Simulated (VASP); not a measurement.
A convergence study with VASP on BP (zinc blende): a few settings are varied, all else stays as given below, so the limit is that of these other settings. The cell's lengths are 1 % over those of the tabulated start and one atom is moved, so it is off equilibrium.

```yaml
crystal:
  lattice:
    - [0.00000, 2.29270, 2.29270]
    - [2.29270, 0.00000, 2.29270]
    - [2.29270, 2.29270, 0.00000]
  atoms:
    - { symbol: B, position: [0.00000, 0.00000, 0.00000] }
    - { symbol: P, position: [0.23678, 0.26322, 0.26322] }
```

These are PBE GGA, VASP's PBE PAW potentials (set 64) (plane waves; VASP) values and carry that method's errors. The last row used: LREAL = Auto, 700 eV cut-off, 8×8×8 Γ-centred mesh, Gaussian smearing of 0.050 eV, potentials B P.

```csv
setting,E (eV/atom),pressure (GPa),plane waves
"ENCUT = 400, LREAL = .FALSE., PREC = Normal",?,?,445
"ENCUT = 500, LREAL = .FALSE., PREC = Normal",-6.4443,-3.65,620
"ENCUT = 600, LREAL = .FALSE., PREC = Normal",-6.4452,-3.65,821
"ENCUT = 700, LREAL = .FALSE., PREC = Normal",-6.4455,-3.63,1036
"ENCUT = 500, LREAL = .FALSE., PREC = Accurate",-6.4443,-3.64,620
"ENCUT = 600, LREAL = .FALSE., PREC = Accurate",-6.4452,-3.65,821
"ENCUT = 400, LREAL = Auto, PREC = Normal",-6.4444,-3.67,445
"ENCUT = 500, LREAL = Auto, PREC = Normal",-6.4443,-3.67,620
"ENCUT = 600, LREAL = Auto, PREC = Normal",-6.4452,-3.84,821
"ENCUT = 700, LREAL = Auto, PREC = Normal",-6.4458,-3.74,1036
"ENCUT = 400, LREAL = Auto, PREC = Accurate",-6.4446,-3.63,445
"ENCUT = 500, LREAL = Auto, PREC = Accurate",-6.4446,-3.64,620
"ENCUT = 600, LREAL = Auto, PREC = Accurate",-6.4455,-3.68,821
"ENCUT = 700, LREAL = Auto, PREC = Accurate",-6.4458,-3.64,1036
```

**Question.** Some entries are withheld; supply them.

**Answer.** 
- ENCUT = 400, LREAL = .FALSE., PREC = Normal, E (eV/atom): -6.4442
- ENCUT = 400, LREAL = .FALSE., PREC = Normal, pressure (GPa): -3.62

Left out are rungs that failed or repeat a setting and relaxations that didn't move; long series are thinned to 24 rows.

The compound is BP in the zinc blende structure. The cell was not relaxed at this level, it is distorted from the ideal structure.
